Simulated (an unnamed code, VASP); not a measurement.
**TaC (TaC strained to the junction's net) in two plane-wave programs**

Wanted: the spread between two codes on one cell, functional and k mesh. The cell is generated by rule, not measured, and may not be a known phase. The structure shown is the end of the unnamed-code relaxation below.

Main program and level: unnamed code; plane waves, with VASP 6.6.1 beside it; PBE.

### Step 1. The starting structure

It takes space group R-3m (No. 166, trigonal). Conventional cell: a = 3.221 Å, b = 3.221 Å, c = 7.657 Å, α = 90.00°, β = 90.00°, γ = 120.00°. Nearest to Ta lie 6 C at 2.26 Å. C has 6 Ta at 2.26 Å nearest. Farther neighbours are not listed.

As a file:

```cif
data_structure
_symmetry_space_group_name_H-M 'P 1'
_symmetry_Int_Tables_number 1
_cell_length_a 3.2210
_cell_length_b 3.2210
_cell_length_c 7.6565
_cell_angle_alpha 90.000
_cell_angle_beta 90.000
_cell_angle_gamma 120.000
_cell_volume 68.79
loop_
_atom_site_label
_atom_site_type_symbol
_atom_site_fract_x
_atom_site_fract_y
_atom_site_fract_z
_atom_site_occupancy
Ta1 Ta 0.00000 0.00000 0.00000 1
Ta2 Ta 0.66667 0.33333 0.33333 1
Ta3 Ta 0.33333 0.66667 0.66667 1
C4 C 0.33333 0.66667 0.16667 1
C5 C 0.00000 0.00000 0.50000 1
C6 C 0.66667 0.33333 0.83333 1
```

### Step 2. The unnamed code: relaxation, PBE

The unnamed code runs on its default PAW (the set named soft_2) files.

This run makes the geometry at which the two programs are then compared.

Contents of input.yaml:

```yaml
crystal:
  lattice:
    - [3.221, 0.0, 0.0]
    - [-1.6105, 2.7894678256, 0.0]
    - [0.0, 0.0, 7.6684344274]
  atoms:
    - { symbol: Ta, position: [0.0, 0.0, 0.0] }
    - { symbol: C, position: [0.3333333333, 0.6666666667, 0.1666666667] }
    - { symbol: Ta, position: [0.6666666667, 0.3333333333, 0.3333333333] }
    - { symbol: C, position: [0.0, 0.0, 0.5] }
    - { symbol: Ta, position: [0.3333333333, 0.6666666667, 0.6666666667] }
    - { symbol: C, position: [0.6666666667, 0.3333333333, 0.8333333333] }
kpoints:
  mp_grid: { grid: [12, 12, 4] }
scf:
  occupations: { method: fermi_dirac, width: 0.1 }
  max_iter: 150
hamiltonian:
  xc: pbe
relax:
  f_tol: 0.01
  max_steps: 40
  cell: { fix: [a, b, angles] }
```

Started as:

```
> dft run input.yaml --threads 4 --pin off --max-ram 10240MiB --backend cpu --events-out ev --progress --plain --runs-dir out
```

Numbers of over 12 decimals in the logs are rounded to 6 here.

The program printed:

```text
Engine: dft, aarch64-unknown-linux-gnu
Pseudopotentials: kind: paw
Pseudopotential: Ta, paw, valence charge 13, recommended cutoff 420 eV (normal), Ta.paw
Pseudopotential: C, paw, valence charge 4, recommended cutoff 420 eV (normal), C.paw
Functional definition: PBE
  parameter kappa = 0.804
  parameter beta = 0.066725
  exchange = pbe_x(kappa = kappa, mu = beta*pi^2/3)
  correlation = pbe_c(beta = beta)
Crystal: 6 atoms, lattice volume = 68.900 Å³
Basis set: ecut = 420 eV, 1369 PW (Γ), exchange–correlation on 48×48×108 points (8 copies of the dense FFT grid, shifted against one another)
Bands: 32, of which v1, the nominal top of the filled ones, is band 26 counted from 1 (25 counted from 0)
Symmetry: 36 space group operations
Space group: R-3m (ITA 166), of the structure as read, at distance tolerance 4.1e-5 Å
k-points: 69 of 576
Non-local potential: Ta, projectors of the file, l = 0: 3, l = 1: 2, l = 2: 2, l = 3: 1
Non-local potential: C, projectors of the file, l = 0: 2, l = 1: 2, l = 2: 1
PAW form: soft (Blöchl's): semilocal exchange-correlation on the pseudo side does not see the compensation charge
PAW one-centre angular grid: Ta, 590 points (default); XC on 64 Gauss nodes
PAW one-centre angular grid: C, 110 points (default); XC on 64 Gauss nodes
Initial density: superposition of atomic densities (neutral atoms: chi_scale 0, normalization atom), corrected by the library's trained network
Initial wavefunctions: pseudopotential atomic-orbital guess
Functional: x = pbe(κ = 0.804, μ = 0.219515), c = pbe(β = 0.066725)
SCF iter   1: F=—  HF=-30553.114781 eV  |F-HF|=—  |Δ(HF+E_count)|=         —  Δρ=2.29e-3  dr2=3.61e-3  ethr=1.77e-3  ⟨swp⟩=5.2  Hψ=8967  notcnv=0
preconditioner: auto → Kerker (q_TF=auto, 2.595 Å⁻¹)  [metal: Δε(μ)=0.035 eV  Ē_g=8.144 eV  σ=0.100 eV  W_gap=0.09  n_scr=24 (ndim 8)  ℏωp=23.2 eV  f_vac=0.000  D(μ)=1.78/eV (n_scr^D=4)]
SCF iter   2: F=—  HF=-30553.113947 eV  |F-HF|=—  |Δ(HF+E_count)|=   8.34e-4  Δρ=1.04e-3  dr2=4.24e-4  ethr=7.07e-6  ⟨swp⟩=2.0  Hψ=4263  notcnv=0
SCF iter   3: F=—  HF=-30553.114146 eV  |F-HF|=—  |Δ(HF+E_count)|=   1.99e-4  Δρ=3.85e-4  dr2=4.53e-5  ethr=8.30e-7  ⟨swp⟩=2.0  Hψ=3080  notcnv=0
SCF iter   4: F=—  HF=-30553.114217 eV  |F-HF|=—  |Δ(HF+E_count)|=   7.02e-5  Δρ=5.61e-5  dr2=2.08e-6  ethr=8.87e-8  ⟨swp⟩=2.1  Hψ=2907  notcnv=0
iter 5 did not close the SCF: its close was put off for the readings that it lacked (scf_convergence_deferred on its scf_iter line)
SCF iter   5: F=-30553.114217 eV  HF=-30553.114217 eV  |F-HF|=3.20e-8  |Δ(HF+E_count)|=   2.76e-7  Δρ=1.57e-5  dr2=9.87e-8  ethr=4.07e-9  ⟨swp⟩=2.0  Hψ=3095  notcnv=0
SCF iter   6: F=-30553.114217 eV  HF=-30553.114217 eV  |F-HF|=4.36e-9  |Δ(HF+E_count)|=   3.53e-9  Δρ=4.20e-6  dr2=7.85e-9  ethr=1.94e-10  ⟨swp⟩=2.6  Hψ=7001  notcnv=0
SCF 1 converged in 6 iterations: F = -30553.114217 eV  dr2 = 7.85e-9
  greatest PAW one-centre occupation: 0.999 electrons in one spin orbital (limit 2), on the Ta atom at site 4 (counted from 0), in its partial waves of l = 0
relax step   1: F+E_penalty+E_count = -30553.11421696 eV  Δ(F+E_penalty+E_count) = +0.000e0 eV  max|allowed force component| = 2.177e-26 eV/Å  Δτ_max = 0.0000 Å  P = -7.424 GPa  Ω = 68.900 Å³  fix = [a, b, alpha, beta, gamma]  reactions: a -10.715, b -10.715 GPa  (6 SCF iters, dr2 threshold 1.00e-7 eV, accepted)
[...]
relax step   2: F+E_penalty+E_count = -30553.11446519 eV  Δ(F+E_penalty+E_count) = -2.482e-4 eV  max|allowed force component| = 8.281e-27 eV/Å  Δτ_max = 0.0000 Å  P = -6.352 GPa  Ω = 68.654 Å³  energy of the carried Pulay correction = +4.389e-4 eV  fix = [a, b, alpha, beta, gamma]  (4 SCF iters, dr2 threshold 6.00e-7 eV, rejected (line search))
[...]
relax step   3: F+E_penalty+E_count = -30553.11468998 eV  Δ(F+E_penalty+E_count) = -4.730e-4 eV  max|allowed force component| = 3.749e-28 eV/Å  Δτ_max = 0.0000 Å  P = -6.960 GPa  Ω = 68.793 Å³  energy of the carried Pulay correction = +1.907e-4 eV  fix = [a, b, alpha, beta, gamma]  reactions: a -10.439, b -10.439 GPa  (6 SCF iters, accepted)
[...]
relax step   4: F+E_penalty+E_count = -30553.11452623 eV  Δ(F+E_penalty+E_count) = +1.638e-4 eV  max|allowed force component| = 1.956e-28 eV/Å  Δτ_max = 0.0000 Å  P = -6.964 GPa  Ω = 68.793 Å³  fix = [a, b, alpha, beta, gamma]  reactions: a -10.441, b -10.441 GPa  stress off target by 9.74e-3 GPa on what of the cell is left free  SCF on the basis re-selected at this cell (its energy is not comparable with the rows above)  (3 SCF iters)
basis re-selected at this cell: Δ(F+E_penalty+E_count) = +1.638e-4 eV, ΔP = -0.003 GPa vs the last step (what re-selecting the basis moved, of the pressure what is left beyond the Pulay correction that the steps carried, after the strain that the cell walked since its last selection, with what the two solves' SCF thresholds leave and, on support functions, any second-order correction that the steps lacked; it is no m [...]
SCF converged after 3 iterations
Free energy (F): -30553.114526 eV
Harris-Foulkes:  -30553.114526 eV  (|F-HF|=0.00e0)
Internal energy: -30553.054328 eV  (E = F + TS)
E sigma→0 (E₀):  -30553.084427 eV
Entropy (-TS):   -0.060198 eV (-10.033 meV/atom)
Fermi energy:    19.241350 eV
--- Per-component energies (eV) ---
  E_band       = -230.719163
  E_kinetic    = 1363.374528
  E_local      = -1725.137261  (includes V_loc(G=0)·N_el)
  E_nonlocal   = 121.362998
  E_hartree    = 581.258222
  E_xc         = -802.016226
  E_vxc        = -794.218816  (∫ρ·V_xc dr)
  E_paw        = -25486.742052  (= ΣΔE_a)
  E_vpaw       = -358.617336  (= ΣTr[D̂ρ^β])
  E_aug_tail   = 0.000439  (compensation charges beyond the density's cutoff)
  E_ewald      = -4605.154977
  E_smearing   = -0.060198  (= −TS)
  E_closure    = 0.000000  (closes the sum)
  Σ components = -30553.114526   (vs F -30553.114526, Δ=0.00e0)
--- Forces (eV/Å), atoms counted from 1 ---
  atom   1  Ta     0.00000000     0.00000000     0.00000000
  atom   2  C      0.00000000     0.00000000     0.00000000
  atom   3  Ta     0.00000000     0.00000000    -0.00000000
  atom   4  C      0.00000000     0.00000000     0.00000000
  atom   5  Ta     0.00000000     0.00000000     0.00000000
  atom   6  C      0.00000000     0.00000000    -0.00000000
  max |Σ_I F_I| component: 6.10e-28 eV/Å
--- Stress (GPa, compression-positive) ---
      -10.440522      -0.000000       0.000000
        0.000000     -10.440522      -0.000000
        0.000000      -0.000000      -0.009740
  P = ⅓ Tr σ = -6.9636 GPa (-69.636 kbar)
--- Relaxed structure (3 steps of the walk, 2 accepted, 1 SCFs on fresh bases) ---
  F+E_penalty+E_count = -30553.11452623 eV   max|allowed force component| = 1.956e-28 eV/Å   (the final SCF, on the basis selected at the relaxed cell)
  cell:  # Å, volume = 68.7930 Å³
    - [3.221000, 0, 0]
    - [-1.610500, 2.789468, 0]
    - [0, 0, 7.656531]
  atoms:
    - { symbol: Ta, position: [0, 0, 0] }
    - { symbol: C, position: [0.333333, 0.666667, 0.166667] }
    - { symbol: Ta, position: [0.666667, 0.333333, 0.333333] }
    - { symbol: C, position: [0, 0, 0.500000] }
    - { symbol: Ta, position: [0.333333, 0.666667, 0.666667] }
    - { symbol: C, position: [0.666667, 0.333333, 0.833333] }
```

Run time: 5.8 s. Hardware: 4 threads of Arm Neoverse V2, shared host; peak memory 0.45 GiB.

### Step 3. VASP: single point, PBE

The same cell, functional, mesh and smearing now go to VASP, with its own data sets.

Lines of VASP's logs that name or quote its potential files are left out.

Contents of INCAR:

```
SYSTEM = TaC
PREC = Accurate
ENCUT = 600
EDIFF = 1E-06
NELM = 120
ISMEAR = -1
SIGMA = 0.1
LREAL = .FALSE.
ALGO = Normal
GGA = PE
NBANDS = 28
LASPH = .TRUE.
LORBIT = 11
LWAVE = .FALSE.
LCHARG = .FALSE.
ISIF = 2
GGA_COMPAT = .FALSE.
KPAR = 2
```

Contents of POSCAR:

```
TaC
1.0
    3.2210000000      0.0000000000      0.0000000000
   -1.6105000000      2.7894678256      0.0000000000
    0.0000000000      0.0000000000      7.6565312492
Ta C
3 3
Direct
    0.0000000000      0.0000000000      0.0000000000
    0.6666666667      0.3333333333      0.3333333333
    0.3333333333      0.6666666667      0.6666666667
    0.3333333333      0.6666666667      0.1666666667
    0.0000000000      0.0000000000      0.5000000000
    0.6666666667      0.3333333333      0.8333333333
```

Contents of KPOINTS:

```
Automatic mesh
0
Gamma
12 12 4
0 0 0
```

The projector-augmented-wave data sets are Ta_pv and C (PBE family, release 64).

Started as:

```
> mpirun -np 2 vasp_std
```

The program printed:

```text
[banner, memory and clock lines left out]
running    2 mpi-ranks, on    1 nodes
 distrk:  each k-point on    1 cores,    2 groups
 distr:  one band on    1 cores,    1 groups

 POSCAR found type information on POSCAR TaC
 POSCAR found :  2 types and       6 ions
 LDA part: xc-table for (Slater+PW92), standard interpolation
 POSCAR, INCAR and KPOINTS ok, starting setup
 FFT: planning ... GRIDC
 FFT: planning ... GRID_SOFT
 FFT: planning ... GRID
 WAVECAR not read
 entering main loop
       N       E                     dE             d eps       ncg     rms          rms(c)
DAV:   1     0.411942258722E+03    0.41194E+03   -0.26457E+04  3864   0.182E+03
DAV:   2    -0.535504863885E+02   -0.46549E+03   -0.45525E+03  4460   0.488E+02
DAV:   3    -0.765676222401E+02   -0.23017E+02   -0.22493E+02  4864   0.945E+01
DAV:   4    -0.770485437762E+02   -0.48092E+00   -0.47324E+00  4984   0.126E+01
DAV:   5    -0.770577942211E+02   -0.92504E-02   -0.91766E-02  5004   0.145E+00    0.397E+01
DAV:   6    -0.667877283601E+02    0.10270E+02   -0.61707E+01  4584   0.376E+01    0.157E+01
DAV:   7    -0.666225603023E+02    0.16517E+00   -0.18992E+00  4628   0.756E+00    0.764E+00
DAV:   8    -0.665795627955E+02    0.42998E-01   -0.15279E-01  4552   0.245E+00    0.619E-01
DAV:   9    -0.665758467361E+02    0.37161E-02   -0.49618E-02  5432   0.897E-01    0.257E-01
DAV:  10    -0.665750627386E+02    0.78400E-03   -0.11542E-02  4848   0.612E-01    0.967E-02
DAV:  11    -0.665749279481E+02    0.13479E-03   -0.45982E-04  4984   0.134E-01    0.350E-02
DAV:  12    -0.665749049182E+02    0.23030E-04   -0.22635E-04  4980   0.793E-02    0.146E-02
DAV:  13    -0.665749029876E+02    0.19306E-05   -0.95058E-06  4568   0.185E-02    0.367E-03
DAV:  14    -0.665749029150E+02    0.72534E-07   -0.25421E-07  2720   0.392E-03
   1 F= -.66574903E+02 E0= -.66544786E+02  d E =-.602331E-01
```

From OUTCAR (step 3):

```text
ion  position               nearest neighbor table
   1  0.000  0.000  0.000-   4 2.26   6 2.26   6 2.26   4 2.26   6 2.26   4 2.26   2 3.16   3 3.16
                             3 3.16   2 3.16   2 3.16   3 3.16
   2  0.667  0.333  0.333-   4 2.26   4 2.26   5 2.26   4 2.26   5 2.26   5 2.26   1 3.16   1 3.16
                             1 3.16   3 3.16   3 3.16   3 3.16
   3  0.333  0.667  0.667-   6 2.26   6 2.26   5 2.26   6 2.26   5 2.26   5 2.26   1 3.16   1 3.16
                             1 3.16   2 3.16   2 3.16   2 3.16
   4  0.333  0.667  0.167-   2 2.26   2 2.26   1 2.26   2 2.26   1 2.26   1 2.26
   5  0.000  0.000  0.500-   2 2.26   3 2.26   2 2.26   3 2.26   2 2.26   3 2.26
   6  0.667  0.333  0.833-   3 2.26   3 2.26   1 2.26   3 2.26   1 2.26   1 2.26

  LATTYP: Found a hexagonal cell.
 ALAT       =     3.2210000000
 C/A-ratio  =     2.3770665164

 Subroutine GETGRP returns: Found 12 space group operations
 (whereof 12 operations were pure point group operations)

The static configuration has the point symmetry D_3d.

 Found     69 irreducible k-points:

   k-points           NKPTS =     69   k-points in BZ     NKDIM =     69   number of bands    NBANDS=     28

   dimension x,y,z NGX =    28 NGY =   28 NGZ =   64
   dimension x,y,z NGXF=    56 NGYF=   56 NGZF=  128

   ENCUT  =  600.0 eV  44.10 Ry    6.64 a.u.   6.43  6.43 15.29*2*pi/ulx,y,z

   NELECT =      45.0000    total number of electrons

 k-points in reciprocal lattice and weights: Automatic mesh
   0.00000000  0.00000000  0.00000000       0.002
   0.08333333  0.00000000  0.00000000       0.010
   0.16666667  0.00000000  0.00000000       0.010
   0.25000000  0.00000000  0.00000000       0.010
   0.33333333  0.00000000  0.00000000       0.010
   0.41666667  0.00000000  0.00000000       0.010
   0.50000000  0.00000000  0.00000000       0.005
   0.08333333  0.08333333  0.00000000       0.010
   0.16666667  0.08333333  0.00000000       0.021
[...]
0.33333333  0.25000000  0.50000000       0.021
   0.33333333  0.33333333  0.50000000       0.003

 average (electrostatic) potential at core
       1 -35.7567       2 -35.7567       3 -35.7567       4 -47.0777       5 -47.0777
       6 -47.0777

 E-fermi :   8.0272

 k-point     1 :       0.0000    0.0000    0.0000
  band No.  band energies     occupation
    ...
     20       6.6078      2.00000
     21       7.0394      1.99990
     22       7.5009      1.98969
     23       7.5009      1.98969
     24       7.7238      1.90812
     25       8.6549      0.00375
     26       8.6549      0.00375
     27       9.3852      0.00000
     28       9.3852      0.00000

 k-point     2 :       0.0833    0.0000    0.0000
  band No.  band energies     occupation
    ...
     20       6.1622      2.00000
     21       6.3676      2.00000
     22       7.1292      1.99975
     23       7.5652      1.98049
     24       8.1171      0.57846
     25       8.3705      0.06252
     26       8.9477      0.00020
     27       9.3054      0.00001
     28       9.3414      0.00000

 k-point     3 :       0.1667    0.0000    0.0000
  band No.  band energies     occupation
    ...
     20       5.2203      2.00000
     21       5.3486      2.00000
     22       7.2670      1.99900
     23       7.4243      1.99520
     24       8.0154      1.05863
     25       8.7940      0.00093
     26       8.8061      0.00083
     27       9.8762      0.00000
     28      10.5863      0.00000

  Total       -4.2538894     -4.2538894      0.2098399     -0.0000000      0.0000000      0.0000000
  in kB      -99.0723885    -99.0723885      4.8871370     -0.0000000      0.0000000      0.0000000
  external PRESSURE =     -64.4192133 kB  Pullay stress =       0.0000000 kB

  energy-cutoff  :      600.00
  volume of cell :       68.79
      direct lattice vectors                 reciprocal lattice vectors
     3.221000000  0.000000000  0.000000000     0.310462589  0.179245659  0.000000000
    -1.610500000  2.789467826  0.000000000     0.000000000  0.358491319  0.000000000
     0.000000000  0.000000000  7.656531249     0.000000000  0.000000000  0.130607447

 POSITION                                       TOTAL-FORCE (eV/Angst)
 -----------------------------------------------------------------------------------
      0.00000      0.00000      0.00000         0.000000      0.000000      0.000000
      1.61050      0.92982      2.55218         0.000000     -0.000000     -0.000000
     -0.00000      1.85965      5.10435        -0.000000      0.000000      0.000000
     -0.00000      1.85965      1.27609         0.000000      0.000000      0.000000
      0.00000      0.00000      3.82827        -0.000000      0.000000      0.000000
      1.61050      0.92982      6.38044        -0.000000     -0.000000      0.000000
 -----------------------------------------------------------------------------------
    total drift:                               -0.000000      0.000000      0.000000

  FREE ENERGIE OF THE ION-ELECTRON SYSTEM (eV)
  ---------------------------------------------------
  free  energy   TOTEN  =       -66.5749029150 eV

  energy  without entropy=      -66.5146697868  energy(sigma->0) =      -66.54478635

 total charge
# of ion       s       p       d       tot
------------------------------------------
    1        0.293   6.252   2.335   8.880
    2        0.293   6.252   2.335   8.880
    3        0.293   6.252   2.335   8.880
    4        0.859   1.559   0.000   2.417
    5        0.859   1.559   0.000   2.417
    6        0.859   1.559   0.000   2.417
--------------------------------------------------
tot          3.455  23.431   7.005  33.892

[... 3 further parts left out ...]
```

This run has no spin polarisation. Its electron count is odd, so without a moment it is a metal by construction.

### Step 4. Differences

Known differences besides the potentials themselves: the data sets hold 51 valence electrons in the unnamed code (on its default PAW (the set named soft_2) files) and 45 in VASP; the cutoff is 420 eV in the unnamed code and 600 eV in VASP; the unnamed code's pressure holds a Pulay correction, VASP's none. Total energies have different zeros and are not compared.

Compared:

```csv
quantity,unnamed code,VASP,difference
pressure (GPa),-6.96,-6.44,-0.52
```

### Step 5. Summary of results

```json
{
 "difference in pressure (single point, PBE)": "-0.52 GPa"
}
```

**Reading.** The difference in pressure is -0.52 GPa (single point, PBE), within the 1 GPa picked in this series as the mark of a large difference. The data sets hold unlike numbers of valence electrons (51 in the unnamed code and 45 in VASP), so part of the differences may come from the potentials. Such differences can come from data sets, numerical settings and the points named under the comparisons, not from the functional's error against experiment.

[Lines on the potential files, build, host, timing and source positions are cut from VASP's logs without a mark.]

[Logs are printed without paths, hosts, clocks, repeated set-up lines and the standing remarks that a program may print on its own settings, such as how far it seeks lower states.]

[Hosts, paths, dates, database ids (printed as entryN), source tags and the programs' standing remarks are cut or masked in the printed files.]

[VASP runs that did not converge can be left out without a line of their own.]
